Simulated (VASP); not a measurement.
OSZICAR of a VASP run on Cu:

OSZICAR:
```
       N       E                     dE             d eps       ncg     rms           ort
SDA:   1     0.483170771544E+01    0.48317E+01    0.00000E+00    10   0.220E+00   0.000E+00
SDA:   2     0.468699852061E+01   -0.14471E+00   -0.40955E-01    10   0.580E+02   0.745E-01
 trl   3     0.550898593075E+01    0.82199E+00   -0.17408E+01    10   0.580E+02  -0.888E+01
CGA:   4     0.488354025452E+01    0.19654E+00   -0.17408E+01    10   0.299E+00  -0.333E+01
CGA:   5     0.476234540366E+01   -0.12119E+00   -0.11540E+00    10   0.226E+00   0.264E-01
CGA:   6     0.474307735491E+01   -0.19268E-01   -0.19362E-01    10   0.220E-01   0.185E-02
CGA:   7     0.473788721338E+01   -0.51901E-02   -0.52077E-02    10   0.132E-01  -0.495E-03
CGA:   8     0.473647352092E+01   -0.14137E-02   -0.14375E-02    10   0.276E-02   0.354E-03
CGA:   9     0.473541321958E+01   -0.10603E-02   -0.10917E-02    10   0.185E-02  -0.174E-03
CGA:  10     0.473521013935E+01   -0.20308E-03   -0.21285E-03    10   0.797E-03   0.133E-03
CGA:  11     0.473482182677E+01   -0.38831E-03   -0.39493E-03    10   0.331E-03  -0.204E-04
CGA:  12     0.473370275510E+01   -0.11191E-02   -0.11938E-03    10   0.795E-03  -0.579E-04
 trl  13     0.473470168992E+01    0.99893E-03    0.99886E-03    10   0.656E-03   0.346E-04
CGA:  14     0.473470171382E+01    0.99896E-03    0.99886E-03    10   0.233E-03   0.230E-04
SDA:  15     0.473469210061E+01   -0.96132E-05   -0.94228E-05    10   0.624E-04   0.665E-04
SDA:  16     0.473468347536E+01   -0.86252E-05   -0.95904E-05    10   0.260E-04   0.189E-04
SDA:  17     0.473467262561E+01   -0.10850E-04   -0.10933E-04    10   0.478E-04  -0.880E-05
SDA:  18     0.473467157350E+01   -0.10521E-05   -0.32081E-05    10   0.772E-05   0.153E-04
SDA:  19     0.473467135155E+01   -0.22195E-06   -0.71885E-06    10   0.478E-05   0.494E-05
CGA:  20     0.473466621400E+01   -0.51375E-05   -0.51346E-05    10   0.195E-05  -0.361E-06
 trl  21     0.473466621419E+01    0.18986E-09   -0.39181E-09    10   0.180E-05   0.180E-05
SDA:  22     0.473466621423E+01    0.22192E-09   -0.39181E-09    10   0.181E-05   0.180E-05
   1 F= 0.47346662E+01 E0= 0.47346662E+01  d E =-.234156E-16  mag=     1.0000
```

Q: Which electronic solver shows in the log?

A: It is steepest descent (the opening step of the all-band solvers) and then all-band conjugate gradients (ALGO = All or Conjugate). The INCAR had ALGO = All.

Q: How was spin treated?

A: Collinear spin (ISPIN = 2): the summary line carries one mag value, 1.00 μB in the cell.

Q: Can the final energy be trusted as converged?

A: The run converged. It stopped with EDIFF = 1E-6, NELM = 200 (revTPSS meta-GGA, plane waves, VASP's PBE PAW potentials (set 64)).

The cell is a free atom in a box. The total moment is imposed (NUPDOWN = 1) and fits the atom's ground state, a doublet with a filled 3d shell and one 4s electron.
